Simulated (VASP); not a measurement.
Computed with PBE GGA, VASP's PBE PAW potentials (set 64) (plane waves; VASP).

Input for VASP

**POSCAR**
```
Sm
8.8445030
  1.0000000487  -0.2071010174  -0.0009761128
  1.0000000487   0.2071010174  -0.0009761128
  0.9574568053   0.0000000000   0.3552016449
Sm
3
Cart
  0.0000000000   0.0000000000   0.0000000000
  0.6568734288   0.0000000000   0.0784593537
  2.3005834739   0.0000000000   0.2747900656
```

### INCAR
```
NEDOS = 601   ! DOS grid
LEFG = .TRUE.
ENCUT = 400   ! plane-wave cut-off (eV)
ISMEAR = -5   ! tetrahedra, Bloechl
ALGO = Normal   ! blocked Davidson
LREAL = .FALSE.   ! projection in real space or not
SYSTEM = Sm
NELM = 100
LASPH = .TRUE.
LWAVE = .FALSE.
PREC = Accurate
LCHARG = .TRUE.
GGA = PE   ! PBE
LORBIT = 11   ! lm-projected
ISIF = 2   ! forces and stress, cell fixed
EDIFF = 1E-7   ! SCF stop (eV)
LMAXMIX = 6   ! l cut-off of mixed one-centre charges
```

### KPOINTS
```
Automatic mesh
0
Gamma
11 11 11
0 0 0
```

POTCAR, in this order: Sm_3 (PBE.64 set). Program: vasp_std.

The resulting files:

OUTCAR:
```
 ion  position               nearest neighbor table
   1  0.000  0.000  0.000-   3 3.61   2 3.61   3 3.61   3 3.61   2 3.61   2 3.61
   2  0.222  0.222  0.222-   3 3.61   3 3.61   3 3.61   1 3.61   1 3.61   1 3.61
   3  0.778  0.778  0.778-   2 3.61   2 3.61   2 3.61   1 3.61   1 3.61   1 3.61
  LATTYP: Found a trigonal (rhomboedric) cell.
 ALAT       =     9.0321902524
 COS(alpha) =     0.9177463319
 Subroutine PRICEL returns:
 Original cell was already a primitive cell.
 Subroutine GETGRP returns: Found 12 space group operations
The static configuration has the point symmetry D_3d.
The dynamic configuration has the point symmetry D_3d.
 Subroutine INISYM returns: Found 12 space group operations
 Subroutine IBZKPT returns following result:
 Found    146 irreducible k-points:

 Following reciprocal coordinates:
            Coordinates               Weight
  0.000000  0.000000  0.000000      1.000000
  0.090909  0.000000  0.000000      6.000000
  0.181818 -0.000000  0.000000      6.000000
  0.272727  0.000000  0.000000      6.000000
  0.363636 -0.000000  0.000000      6.000000
  0.454545 -0.000000  0.000000      6.000000
  0.090909  0.090909  0.000000      6.000000
  0.181818  0.090909  0.000000     12.000000
  0.272727  0.090909  0.000000     12.000000
  0.363636  0.090909  0.000000     12.000000
  0.454545  0.090909  0.000000     12.000000
 -0.454545  0.090909 -0.000000     12.000000
 -0.363636  0.090909 -0.000000     12.000000
 -0.272727  0.090909  0.000000     12.000000
 -0.181818  0.090909 -0.000000     12.000000
 -0.090909  0.090909  0.000000      6.000000
  0.181818  0.181818  0.000000      6.000000
  0.272727  0.181818  0.000000     12.000000
  0.363636  0.181818  0.000000     12.000000
  0.454545  0.181818  0.000000     12.000000
 -0.454545  0.181818  0.000000     12.000000
 -0.363636  0.181818 -0.000000     12.000000
...
```

### OSZICAR
```
       N       E                     dE             d eps       ncg     rms          rms(c)
DAV:   1     0.259906497845E+03    0.25991E+03   -0.13793E+04  5848   0.121E+03
DAV:   2    -0.687927225946E+01   -0.26679E+03   -0.26246E+03  6316   0.359E+02
DAV:   3    -0.137321863089E+02   -0.68529E+01   -0.65731E+01  7784   0.520E+01
DAV:   4    -0.139359439862E+02   -0.20376E+00   -0.19997E+00  7968   0.616E+00
DAV:   5    -0.139440315056E+02   -0.80875E-02   -0.81169E-02  7924   0.936E-01    0.482E+00
DAV:   6    -0.139276410030E+02    0.16391E-01   -0.46126E-02  7236   0.178E+00    0.276E+00
DAV:   7    -0.139303213806E+02   -0.26804E-02   -0.54297E-02  6740   0.192E+00    0.189E-01
DAV:   8    -0.139300314912E+02    0.28989E-03   -0.30872E-03  7540   0.499E-01    0.113E-01
DAV:   9    -0.139300377339E+02   -0.62427E-05   -0.13891E-03  7212   0.335E-01    0.160E-02
DAV:  10    -0.139300438310E+02   -0.60971E-05   -0.51773E-05  8312   0.464E-02    0.995E-03
DAV:  11    -0.139300458566E+02   -0.20257E-05   -0.76188E-06  8068   0.261E-02    0.226E-03
DAV:  12    -0.139300462672E+02   -0.41060E-06   -0.10449E-06  6984   0.113E-02    0.509E-04
DAV:  13    -0.139300461805E+02    0.86784E-07   -0.97335E-08  4432   0.264E-03
   1 F= -.13930046E+02 E0= -.13930046E+02  d E =0.000000E+00
```

**OUTCAR**
```
------------------------ aborting loop because EDIFF is reached ----------------------------------------
  FORCE on cell =-STRESS in cart. coord.  units (eV):
  Direction    XX          YY          ZZ          XY          YZ          ZX
  --------------------------------------------------------------------------------------
  Total        0.0158076     -0.1188558     -0.1169346      0.0000000      0.0000000      0.0160847
  in kB        0.2481574     -1.8658744     -1.8357143      0.0000000      0.0000000      0.2525081
  external PRESSURE =      -1.1511438 kB  Pullay stress =       0.0000000 kB
  volume of cell :      102.06
      direct lattice vectors                 reciprocal lattice vectors
     8.844503430 -1.831705569 -0.008633232     0.056383932 -0.272969635 -0.151984599
     8.844503430  1.831705569 -0.008633232     0.056383932  0.272969635 -0.151984599
     8.468229587  0.000000000  3.141582013     0.000309892  0.000000000  0.317475641
 POSITION                                       TOTAL-FORCE (eV/Angst)
 -----------------------------------------------------------------------------------
      0.00000      0.00000      0.00000        -0.000000      0.000000      0.000000
      5.80972      0.00000      0.69393         0.051184      0.000000      0.006114
     20.34752      0.00000      2.43038        -0.051184      0.000000     -0.006114
 -----------------------------------------------------------------------------------
    total drift:                                0.000000     -0.000000      0.000000
  FREE ENERGIE OF THE ION-ELECTRON SYSTEM (eV)
  ---------------------------------------------------
  free  energy   TOTEN  =       -13.9300461805 eV

  energy  without entropy=      -13.9300461805  energy(sigma->0) =      -13.93004618

 total charge

# of ion       s       p       d       tot
------------------------------------------
    1        2.218   5.873   0.974   9.066
    2        2.220   5.879   0.961   9.060
    3        2.220   5.879   0.961   9.060
--------------------------------------------------
tot          6.658  17.631   2.896  27.185

 Electric field gradients after diagonalization (V/A^2)
 (convention: |V_zz| > |V_xx| > |V_yy|)
----------------------------------------------------------------------
 ion       V_xx      V_yy      V_zz     asymmetry (V_yy - V_xx)/ V_zz
----------------------------------------------------------------------
   1     -10.534   -10.530    21.064       0.000
   2     -13.390   -13.387    26.778       0.000
   3     -13.390   -13.387    26.778       0.000
```
(Selected blocks of OUTCAR.)

The 4f electrons are frozen in the core of the lanthanide potential, so 4f levels, which can set the real gap, and their magnetism are missing.

The compound is Sm in the sg166 structure. It was relaxed first.
